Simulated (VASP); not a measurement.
OSZICAR of a VASP run on GeF$_{4}$ (space group I-43m):

### OSZICAR
```
       N       E                     dE             d eps       ncg     rms          rms(c)
DAV:   1     0.404026692561E+03    0.40403E+03   -0.17571E+04  6623   0.111E+03
DAV:   2     0.285239238116E+02   -0.37550E+03   -0.33415E+03  4857   0.426E+02
DAV:   3    -0.268700489153E+02   -0.55394E+02   -0.54726E+02  4934   0.817E+01
DAV:   4    -0.285095579018E+02   -0.16395E+01   -0.16381E+01  5044   0.136E+01
DAV:   5    -0.285217578209E+02   -0.12200E-01   -0.12199E-01  4956   0.115E+00    0.104E+01
DAV:   6    -0.259709149489E+02    0.25508E+01   -0.11451E+00  6007   0.272E+01    0.407E+00
DAV:   7    -0.258732154086E+02    0.97700E-01   -0.54327E-01  4860   0.246E+00    0.241E+00
DAV:   8    -0.258073261592E+02    0.65889E-01   -0.10155E-01  5030   0.147E+00    0.570E-01
DAV:   9    -0.258023165606E+02    0.50096E-02   -0.89957E-03  5324   0.117E+00    0.163E-01
DAV:  10    -0.258025982997E+02   -0.28174E-03   -0.38204E-03  4766   0.214E-01    0.872E-02
DAV:  11    -0.258025352477E+02    0.63052E-04   -0.14419E-04  4972   0.758E-02    0.324E-02
DAV:  12    -0.258025349337E+02    0.31397E-06   -0.19690E-05  5054   0.313E-02    0.108E-02
DAV:  13    -0.258025344640E+02    0.46975E-06   -0.21623E-06  4892   0.703E-03    0.173E-03
DAV:  14    -0.258025344302E+02    0.33755E-07   -0.14442E-07  4046   0.704E-03
   1 F= -.25802534E+02 E0= -.25802534E+02  d E =-.612372E-28
 imaginary and real dielectric function
```

Problem. Which electronic solver shows in the log?

Solution. It is blocked Davidson (ALGO = Normal, or the opening steps of other solvers). The INCAR had ALGO = Normal.

Problem. Can the final energy be trusted as converged?

Solution. Self-consistency was reached. It stopped with EDIFF = 1E-7, NELM = 100 (LDA (Ceperley-Alder, Perdew-Zunger), plane waves, VASP's LDA PAW potentials (set 64)).

The structure comes from a computed database's GeF4 entry (I-43m); how it stands against other phases isn't given here. It was relaxed first, which changed the volume by -10 %.
